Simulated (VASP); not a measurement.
Method: LDA (Ceperley-Alder, Perdew-Zunger) with spin-orbit coupling, VASP's LDA PAW potentials (set 64) (plane waves; VASP).

VASP input:

POSCAR:
```
Rb2NiO2
1
   -2.0774400000     2.0774400000     6.5492450000
    2.0774400000    -2.0774400000     6.5492450000
    2.0774400000     2.0774400000    -6.5492450000
Rb Ni O
2 1 2
Direct
  0.3480500000   0.3480500000   0.0000000000
  0.6519500000   0.6519500000   0.0000000000
  0.0000000000   0.0000000000   0.0000000000
  0.8710100000   0.8710100000   0.0000000000
  0.1289900000   0.1289900000   0.0000000000
```

INCAR:
```
! general
SYSTEM       =Rb2NiO2
PREC         =Accurate
ENCUT        =400
LREAL        =.False.
LASPH        =.True.   ! aspherical one-centre terms

! electronic loop
EDIFF        =1E-6
NELM         =100
ALGO         =Normal
LMAXMIX      =4   ! l cut-off of mixed one-centre charges

! smearing
ISMEAR       =-1
SIGMA        =0.02

! functional
GGA_COMPAT   =.False.

! spin
LSORBIT      =.True.
LNONCOLLINEAR=.True.

! ions
ISIF         =2

! output
LWAVE        =.False.
LCHARG       =.False.
LORBIT       =11   ! lm-projected
```

KPOINTS:
```
Automatic mesh
0
G
5 5 5
```

POTCAR, in this order: Rb_sv Ni O (LDA.64 set). Program: vasp_ncl. The INCAR's line for the spin-polarised start is left out here.

At this cut-off the stress carries a Pulay error, which pulls relaxed volumes low. The run has a spin-polarised start.

Task: Estimate the energy per atom (σ→0), pressure, largest force.

Result: 
| Item | Result |
|---|---|
| energy per atom (σ→0) | -5.131 eV/atom |
| pressure | -4.97 GPa |
| largest force | 0.434 eV/Å |

### OSZICAR
```
...
DAV:  11    -0.256558506853E+02    0.41050E-02   -0.21144E-02  3030   0.180E+00    0.348E-01
DAV:  12    -0.256561949357E+02   -0.34425E-03   -0.53142E-03  2532   0.528E-01    0.127E-01
DAV:  13    -0.256562490982E+02   -0.54163E-04   -0.43852E-04  2974   0.200E-01    0.668E-02
DAV:  14    -0.256562838865E+02   -0.34788E-04   -0.89789E-05  2714   0.811E-02    0.279E-02
DAV:  15    -0.256562916196E+02   -0.77332E-05   -0.11989E-05  2958   0.498E-02    0.106E-02
DAV:  16    -0.256562928137E+02   -0.11941E-05   -0.31461E-06  2238   0.118E-02    0.427E-03
DAV:  17    -0.256562930303E+02   -0.21663E-06   -0.59179E-07  1572   0.711E-03
   1 F= -.25656293E+02 E0= -.25656293E+02  d E =-.191092E-09  mag=     0.0000     0.0000     1.9946
```

The structure comes from a computed database's Rb2NiO2 entry; how it stands against other phases isn't given here. The cell was not relaxed at this level. The k-mesh is coarse (spacing up to 0.43 per Å, 2π included), so the numbers may not be converged in it. The run is one of a series of settings (GGA_COMPAT = .FALSE., ISPIN removed, LNONCOLLINEAR = .TRUE., LSORBIT = .TRUE., another spin-polarised start, program vasp_ncl against the base run), some of them coarse on purpose.
